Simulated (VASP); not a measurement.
# Ag7Sn5 in VASP: notebook

Ag7Sn5 is run at these levels: PBE; tasks: single point.

All numbers are computed with VASP 6.6.1; they aren't measurements. Logs are shortened: lines on timing, memory, paths and dates and some standing lists are left out, and cuts for length are marked.

## (1) The cell of the first run

The cell holds a disordered packing, 24 atoms: a = 8.331 Å, b = 8.221 Å, c = 8.300 Å, α = 93.31°, β = 87.31°, γ = 91.29°.

## (2) Single point, PBE

Input file INCAR:

```
SYSTEM = Ag7Sn5
PREC     = Accurate       ! precision mode
ENCUT    = 520            ! plane-wave cutoff, eV
EDIFF    = 1E-6           ! SCF threshold, eV
ISMEAR   = -1             ! smearing method
SIGMA    = 0.05           ! smearing width, eV
LREAL    = Auto         
LASPH    = .True.         ! aspherical terms in the spheres
NELM     = 80             ! most SCF steps
ALGO     = Normal         ! electronic algorithm
ISIF     = 2              ! what is computed and relaxed
LWAVE    = .False.        ! write WAVECAR
LCHARG   = .False.        ! write CHGCAR
GGA      = PE             ! functional
ISYM     = 0            
NBANDS   = 165            ! bands
```

Input file KPOINTS:

```
Automatic mesh
0
Gamma
  1 1 1
  0.25 0.25 0.25
```

Input file POSCAR:

```
Ag7Sn5
1.0
    8.3282380000     -0.0906800000      0.1941310000
   -0.0906800000      8.2169270000     -0.2378250000
    0.1941310000     -0.2378250000      8.2945030000
Ag Sn
14 10
Direct
    0.9389958914      0.7026461504      0.9920192457
    0.7015810729      0.7764204145      0.2029075823
    0.7832492123      0.9123474727      0.4935626746
    0.1910649490      0.9627101907      0.0554171747
    0.3518692946      0.9770970043      0.5431483185
    0.1814747068      0.5896384179      0.7283116168
    0.4644246426      0.2087832743      0.2218013137
    0.0813957842      0.8856026356      0.3413570411
    0.8107261592      0.5219042958      0.7335555619
    0.7893222941      0.0801053645      0.0877501801
    0.6077863359      0.5698696418      0.4608564345
    0.7775817646      0.4418506479      0.1297063133
    0.1395223183      0.2707535894      0.8529027436
    0.0676380871      0.8955497279      0.7417484163
    0.5159281433      0.3910518992      0.9158311561
    0.8466785801      0.1290701971      0.7680966009
    0.1379233714      0.4480455802      0.1479110006
    0.3742976713      0.3441915021      0.5830763534
    0.4871563791      0.0650317926      0.8367587583
    0.1263529745      0.1997961157      0.4059262480
    0.9400529350      0.5914481808      0.4159971667
    0.3796065655      0.6899666419      0.2444604474
    0.7530125522      0.2333373079      0.4430167022
    0.5325758777      0.7376594118      0.8432568367
```

Potentials or basis: VASP PAW PBE potentials, release 64 (Ag, Sn_d).

Command:

```console
> cat potpaw_PBE.64/Ag/POTCAR potpaw_PBE.64/Sn_d/POTCAR > POTCAR
> mpirun -np 1 vasp_std > vasp.out
```

OUTCAR:

```text
SYSTEM = Ag7Sn5
   PREC = Accurate
   ENCUT = 520
   EDIFF = 1E-6
   ISMEAR = -1
   LREAL = Auto
   LASPH = .True.
   NELM = 80
   ISIF = 2
   GGA = PE
   ISYM = 0

 ion  position               nearest neighbor table
   1  0.939  0.703  0.992-   2 2.64  12 2.78   9 2.78  14 2.84   4 3.00   6 3.03  17 3.08  10 3.41
                             8 3.44  24 3.68
   2  0.702  0.776  0.203-   1 2.64   3 2.71  22 2.77  10 2.79  12 2.86  11 2.88  21 3.19  24 3.36
                             8 3.50
   3  0.783  0.912  0.494-   2 2.71  23 2.71   8 2.74  16 2.87  21 2.99  11 3.15  14 3.22
   4  0.191  0.963  0.055-   8 2.61  14 2.86   1 3.00  19 3.12  13 3.17  22 3.28   7 3.31  20 3.43
                            10 3.50
   5  0.352  0.977  0.543-  19 2.78  14 2.91   8 2.93  20 2.96  18 3.02  22 3.33   7 3.45  24 3.66

   6  0.181  0.590  0.728-  14 2.70  18 2.79  13 2.88   1 3.03   9 3.12  24 3.30  21 3.36
   7  0.464  0.209  0.222-  15 3.03  10 3.06  23 3.09  20 3.14  18 3.20  12 3.29   4 3.31  19 3.34
                             5 3.45  17 3.49
   8  0.081  0.886  0.341-   4 2.61  20 2.63   3 2.74  21 2.76   5 2.93  22 3.04  14 3.32   1 3.44
                             2 3.50
   9  0.811  0.522  0.734-   1 2.78  21 2.88  11 2.94  24 3.02  15 3.03   6 3.12  16 3.28  23 3.33
                            12 3.39
  10  0.789  0.080  0.088-  16 2.72   2 2.79  12 2.98   7 3.06  23 3.14  19 3.34   1 3.41   4 3.50

  11  0.608  0.570  0.461-  21 2.78  18 2.85   2 2.88  22 2.90   9 2.94  23 3.04   3 3.15  12 3.17
                            24 3.42
  12  0.778  0.442  0.130-   1 2.78   2 2.86  15 2.88  10 2.98  21 2.98  17 3.01  11 3.17  23 3.19
                             7 3.29   9 3.39
  13  0.140  0.271  0.853-  17 2.78  16 2.78   6 2.88  18 2.98   4 3.17  14 3.22  15 3.32  19 3.38

  14  0.068  0.896  0.742-  16 2.68   6 2.70   1 2.84   4 2.86   5 2.91  13 3.22   3 3.22   8 3.32

  15  0.516  0.391  0.916-  19 2.73  12 2.88  24 2.95   7 3.03   9 3.03  18 3.05  13 3.32  17 3.64
                            16 3.66  22 3.72
  16  0.847  0.129  0.768-  14 2.68  10 2.72  13 2.78   3 2.87  23 3.02  19 3.06   9 3.28  15 3.66

  17  0.138  0.448  0.148-  13 2.78  22 2.90  21 2.92  12 3.01  20 3.04   1 3.08   7 3.49  15 3.64

  18  0.374  0.344  0.583-   6 2.79  20 2.79  11 2.85  13 2.98   5 3.02  15 3.05   7 3.20  19 3.38
                            23 3.43
  19  0.487  0.065  0.837-  24 2.73  15 2.73   5 2.78  16 3.06   4 3.12  10 3.34   7 3.34  13 3.38
                            18 3.38
  20  0.126  0.200  0.406-   8 2.63  18 2.79   5 2.96  17 3.04  23 3.13   7 3.14   4 3.43  21 3.60

  21  0.940  0.591  0.416-   8 2.76  11 2.78   9 2.88  17 2.92  12 2.98   3 2.99   2 3.19  23 3.31
                             6 3.36  20 3.60
  22  0.380  0.690  0.244-   2 2.77  11 2.90  17 2.90   8 3.04   4 3.28   5 3.33  24 3.55  15 3.72

  23  0.753  0.233  0.443-   3 2.71  16 3.02  11 3.04   7 3.09  20 3.13  10 3.14  12 3.19  21 3.31
                             9 3.33  18 3.43
  24  0.533  0.738  0.843-  19 2.73  15 2.95   9 3.02   6 3.30   2 3.36  11 3.42  22 3.55   5 3.66
                             1 3.68

IMPORTANT INFORMATION: All symmetrisations will be switched off!
NOSYMM: (Re-)initialisation of all symmetry stuff for point group C_1.

----------------------------------------------------------------------------------------

                                     Primitive cell

  volume of cell :     566.7732

  direct lattice vectors                    reciprocal lattice vectors
     8.328238000 -0.090680000  0.194131000     0.120151698  0.001245606 -0.002776409
    -0.090680000  8.216927000 -0.237825000     0.001245606  0.121813991  0.003463571
     0.194131000 -0.237825000  8.294503000    -0.002776409  0.003463571  0.120726065

  length of vectors
     8.330993812  8.220868136  8.300182383     0.120190227  0.121869588  0.120807647

  position of ions in fractional coordinates (direct lattice)
     0.938995891  0.702646150  0.992019246
     0.701581073  0.776420415  0.202907582
     0.783249212  0.912347473  0.493562675
     0.191064949  0.962710191  0.055417175
     0.351869295  0.977097004  0.543148319
     0.181474707  0.589638418  0.728311617
[... 16 lines left out ...]
     0.753012552  0.233337308  0.443016702
     0.532575878  0.737659412  0.843256837

  ion indices of the primitive-cell ions
   primitive index   ion index
                 1           1
                 2           2
                 3           3
                 4           4
                 5           5
                 6           6
[... 16 lines left out ...]
                23          23
                24          24

----------------------------------------------------------------------------------------

 KPOINTS: Automatic mesh

Automatic generation of k-mesh.
 Grid dimensions read from file:
 generate k-points for:    1    1    1

 Generating k-lattice:

  Cartesian coordinates                     Fractional coordinates (reciprocal lattice)
     0.120151698  0.001245606 -0.002776409     1.000000000 -0.000000000  0.000000000
     0.001245606  0.121813991  0.003463571     0.000000000  1.000000000  0.000000000
    -0.002776409  0.003463571  0.120726065     0.000000000  0.000000000  1.000000000

  Length of vectors
     0.120190227  0.121869588  0.120807647

  Shift w.r.t. Gamma in fractional coordinates (k-lattice)
     0.250000000  0.250000000  0.250000000

 Subroutine IBZKPT returns following result:
 ===========================================

 Found      1 irreducible k-points:

 Following reciprocal coordinates:
            Coordinates               Weight
  0.250000  0.250000  0.250000      2.000000
   k-points           NKPTS =      1   k-points in BZ     NKDIM =      1   number of bands    NBANDS=    165
   number of dos      NEDOS =    301   number of ions     NIONS =     24
   total plane-waves  NPLWV = 262144
   dimension x,y,z NGX =    64 NGY =   64 NGZ =   64
   dimension x,y,z NGXF=   128 NGYF=  128 NGZF=  128
   ions per type =              14  10
   NGX,Y,Z   is equivalent  to a cutoff of  12.77, 12.94, 12.82 a.u.
   NGXF,Y,Z  is equivalent  to a cutoff of  25.54, 25.88, 25.64 a.u.
 SYSTEM =  Ag7Sn5
   PREC   = accura    normal or accurate (medium, high low for compatibility)
   ISTART =      0    job   : 0-new  1-cont  2-samecut
   ICHARG =      2    charge: 1-file 2-atom 10-const
   ISPIN  =      1    spin polarized calculation?
   LNONCOLLINEAR =      F non collinear calculations
   LSORBIT =      F    spin-orbit coupling
   LASPH  =      T    aspherical Exc in radial PAW
   ENCUT  =  520.0 eV  38.22 Ry    6.18 a.u.  15.49 15.29 15.43*2*pi/ulx,y,z
   NELM   =     80;   NELMIN=  2; NELMDL= -5     # of ELM steps
   EDIFF  = 0.1E-05   stopping-criterion for ELM
   LREAL  =      T    real-space projection
   EDIFFG = 0.1E-04   stopping-criterion for IOM
   NSW    =      0    number of steps for IOM
   IBRION =     -1    ionic relax: 0-MD 1-quasi-New 2-CG
   NFREE  =      0    steps in history (QN), initial steepest desc. (CG)
   ISIF   =      2    stress and relaxation
   ISYM   =      0    0-nonsym 1-usesym 2-fastsym
   POTIM  = 0.5000    time-step for ionic-motion
   TEBEG  =    0.0;   TEEND  =   0.0 temperature during run
   PSTRESS=    0.0 pullay stress
   NELECT =     294.0000    total number of electrons
   NUPDOWN=      -1.0000    fix difference up-down
   EMIN   =  10.00;   EMAX   =-10.00  energy-range for DOS
   EFERMI =   0.00;   METHOD = LEGACY
   ISMEAR =    -1;   SIGMA  =   0.05  broadening in eV -4-tet -1-fermi 0-gaus
   EFERMI_NEDOS =   21; number of points for ismear=-14 and -15
   IALGO  =     38    algorithm
   IMIX   =      4    mixing-type and parameters
     AMIX     =   0.40;   BMIX     =  1.00
     AMIX_MAG =   1.60;   BMIX_MAG =  1.00
  volume/ion in A,a.u.               =      23.62       159.37
  Fermi-wavevector in a.u.,A,eV,Ry     =   1.315389  2.485725 23.541452  1.730248
  Thomas-Fermi vector in A             =   2.445575
   LORBIT       =      0    0 simple, 1 ext, 2 COOP (PROOUT), +10 PAW based schemes
   GGA     = PE    functional components
   LHFCALC =     F    Hartree Fock is set to
   AEXX    =    0.0000 exact exchange contribution
   IVDW    =     0    specifies the selected vdW correction
   LEPSILON=     F    determine dielectric tensor
   LRPA    =     F    only Hartree local field effects (RPA)
 non-spin polarized calculation
  energy-cutoff  :      520.00
  volume of cell :      566.77
 maximum number of plane-waves:     15254
 NGX is ok and might be reduce to    64
   NGX = 31   NGY = 31   NGZ = 31

 number of electron     294.0000014 magnetization

 Free energy of the ion-electron system (eV)
  ---------------------------------------------------
  ext. energy  EPLUGINS =         0.00000000
  ---------------------------------------------------
  free energy    TOTEN  =       -71.56295426 eV

  energy without entropy =      -71.47912102  energy(sigma->0) =      -71.52103764

 E-fermi :   7.0197     XC(G=0): -10.5884

 val. band max:        6.9317043858   @ k =   0.2500   0.2500   0.2500
 cond. band min:       7.1076831894   @ k =   0.2500   0.2500   0.2500
 fundamental gap:      0.1759788036
 Fermi energy:         7.0197100578

 k-point     1 :       0.2500    0.2500    0.2500
  band No.  band energies     occupation
      1     -14.7685      2.00000
      2     -14.6125      2.00000
      3     -14.5879      2.00000
      4     -14.5537      2.00000
      5     -14.5465      2.00000
      6     -14.5396      2.00000
[... 151 lines left out ...]
    158       9.2705      0.00000
    159       9.4286      0.00000
 [bands above 159 left out]

------------------------ aborting loop because EDIFF is reached ----------------------------------------

  FORCE on cell =-STRESS in cart. coord.  units (eV):
  Direction    XX          YY          ZZ          XY          YZ          ZX
  --------------------------------------------------------------------------------------
  -------------------------------------------------------------------------------------
  Total        4.7056616     13.3979229     -1.2828314     -1.5770567     -2.6321797     -2.8585606
  in kB       13.3021535     37.8737871     -3.6263595     -4.4580872     -7.4407513     -8.0806941
  external PRESSURE =      15.8498604 kB  Pullay stress =       0.0000000 kB

 VOLUME and BASIS-vectors are now :
 -----------------------------------------------------------------------------
  energy-cutoff  :      520.00
  volume of cell :      566.77
      direct lattice vectors                 reciprocal lattice vectors
     8.328238000 -0.090680000  0.194131000     0.120151698  0.001245606 -0.002776409
    -0.090680000  8.216927000 -0.237825000     0.001245606  0.121813991  0.003463571
     0.194131000 -0.237825000  8.294503000    -0.002776409  0.003463571  0.120726065

 POSITION                                       TOTAL-FORCE (eV/Angst)
 -----------------------------------------------------------------------------------
      7.94905      5.45252      8.24349         0.747048      0.376062     -0.431349
      5.81192      6.26791      1.63456        -0.380467      0.132458     -0.010809
      6.53617      7.30829      4.02893        -0.384142     -0.483384      0.631368
      1.51469      7.88001      0.26779         0.557581      0.466164     -0.732935
      2.94729      7.86765      4.34108        -0.152326     -0.279476     -0.363390
      1.59928      4.65535      5.93598        -0.040981     -0.014941      0.248516
[... 16 lines left out ...]
      6.33611      1.74367      3.76529         0.157337      0.591554     -0.539870
      4.53223      5.81245      6.92235         0.054851     -1.126098     -0.028388
 -----------------------------------------------------------------------------------
    total drift:                               -0.009835      0.016364     -0.011888

  FREE ENERGIE OF THE ION-ELECTRON SYSTEM (eV)
  ---------------------------------------------------
  free  energy   TOTEN  =       -71.5629542588 eV

  energy  without entropy=      -71.4791210249  energy(sigma->0) =      -71.52103764
```

Run time: 4.5 min. Hardware: 1 thread of Intel Xeon Platinum 8259CL at 2.50GHz (Skylake/Cascade Lake), shared host; peak memory 0.58 GiB.

Results:

* Free energy: -71.5630 eV
* Pressure: 1.6 GPa
* Largest force: 1.128 eV/Å

Forces in eV/Å, atoms in the order of the input:
```
Ag   0.747  0.376 -0.431
Ag  -0.380  0.132 -0.011
Ag  -0.384 -0.483  0.631
Ag   0.558  0.466 -0.733
Ag  -0.152 -0.279 -0.363
Ag  -0.041 -0.015  0.249
Ag   0.081  0.018 -0.164
Ag   0.072 -0.845  0.563
Ag   0.035 -0.351  0.005
Ag  -0.037 -0.189  0.491
Ag  -0.511 -0.071  0.179
Ag  -0.222 -0.454  0.021
Ag   0.022 -0.165 -0.104
Ag   0.173 -0.022 -0.194
Sn   0.265  0.835  0.370
Sn  -0.487  0.754  0.036
Sn   0.416 -0.483 -0.324
Sn   0.544  0.314  0.067
Sn  -0.406  0.108  0.335
Sn  -0.330  0.407 -0.498
Sn   0.239 -0.041  0.213
Sn  -0.413  0.525  0.231
Sn   0.157  0.592 -0.540
Sn   0.055 -1.126 -0.028
```

Caveat: the k points lie up to 0.77 Å⁻¹ apart; the atoms stand as in a frame of molecular dynamics; spin-orbit coupling is left out, which moves the levels of the heavy elements.

## (3) Single point, PBE

Input file INCAR:

```
SYSTEM = Ag7Sn5
PREC = Accurate ; ENCUT = 520
EDIFF = 1E-6 ; ISMEAR = -1
SIGMA = 0.05 ; LREAL = Auto
LASPH = .TRUE. ; NELM = 60
ALGO = Normal ; ISIF = 2
LWAVE = .FALSE. ; LCHARG = .FALSE.
GGA = PE ; ISYM = 0
NBANDS = 165
```

KPOINTS is that of step 2.

Input file POSCAR:

```
Ag7Sn5
1.0
    8.3282380000     -0.0906800000      0.1941310000
   -0.0906800000      8.2169270000     -0.2378250000
    0.1941310000     -0.2378250000      8.2945030000
Ag Sn
14 10
Direct
    0.9409047898      0.7032237854      0.9869536980
    0.7068348873      0.7758235763      0.2047509873
    0.7883687048      0.9104027166      0.4974430320
    0.1958639627      0.9675661442      0.0470826463
    0.3456873081      0.9741933588      0.5340346387
    0.1798390384      0.5890173000      0.7316697223
    0.4600809823      0.2023737895      0.2220940260
    0.0863121366      0.8794031004      0.3342343937
    0.8158367174      0.5194716496      0.7374058635
    0.7862931423      0.0609325647      0.0894959485
    0.5973454332      0.5756010347      0.4685731080
    0.7852958206      0.4269924390      0.1311597830
    0.1396392342      0.2718123256      0.8553665557
    0.0643647688      0.9037370858      0.7401999946
    0.5214845836      0.3997046596      0.9283035327
    0.8371137933      0.1229449763      0.7711738306
    0.1360271498      0.4425527915      0.1502913473
    0.3747969680      0.3518359257      0.5847346934
    0.4909730089      0.0681905587      0.8354227298
    0.1399995622      0.1937504248      0.4016185707
    0.9345071233      0.5926853713      0.4237961691
    0.3725308977      0.6844780967      0.2388876353
    0.7517130447      0.2332750918      0.4399876453
    0.5317987213      0.7309132044      0.8362028220
```

Potentials or basis: VASP PAW PBE potentials, release 64 (Ag, Sn_d).

Command:

```console
> cat potpaw_PBE.64/Ag/POTCAR potpaw_PBE.64/Sn_d/POTCAR > POTCAR
> mpirun -np 1 vasp_std > vasp.out
```

Run time: 3.8 min. Hardware: 1 thread of Intel Xeon Platinum 8259CL at 2.50GHz (Skylake/Cascade Lake), shared host; peak memory 0.58 GiB.

The run converged. Its results:

* Free energy: -71.7498 eV
* Pressure: 1.4 GPa
* Largest force: 1.143 eV/Å

Forces in eV/Å, atoms in the order of the input:
```
Ag   0.612  0.352 -0.151
Ag  -0.632 -0.587  0.235
Ag  -0.309 -0.387  0.463
Ag   0.511  0.372 -0.510
Ag   0.189 -0.298  0.024
Ag  -0.144  0.226  0.225
Ag   0.198 -0.027 -0.228
Ag  -0.146 -0.736  0.367
Ag  -0.088 -0.513 -0.084
Ag   0.155  0.315  0.324
Ag  -0.241  0.119  0.016
Ag  -0.097 -0.090  0.021
Ag  -0.100 -0.282 -0.253
Ag   0.426 -0.334 -0.245
Sn   0.084  0.186  0.157
Sn  -0.158  1.128  0.095
Sn   0.133 -0.481 -0.235
Sn   0.557  0.016  0.406
Sn  -0.840  0.016  0.196
Sn  -0.717  0.382 -0.547
Sn   0.307 -0.125 -0.031
Sn   0.109  0.631  0.303
Sn   0.181  0.520 -0.412
Sn   0.012 -0.405 -0.137
```

Stress tensor (GPa, compression positive):
```
 1.38 -0.35 -0.69
-0.35  3.36 -0.96
-0.69 -0.96 -0.39
```

Levels at points of the mesh, in eV from the Fermi level:
```tsv
k point	band 144	band 145	band 146	band 147	band 148	band 149	band 150	band 151
(0.25, 0.25, 0.25)	-0.70	-0.55	-0.46	-0.08	0.08	0.36	0.68	0.82
```

Caveat: the k points lie up to 0.77 Å⁻¹ apart; the atoms stand as in a frame of molecular dynamics; spin-orbit coupling is left out, which moves the levels of the heavy elements.
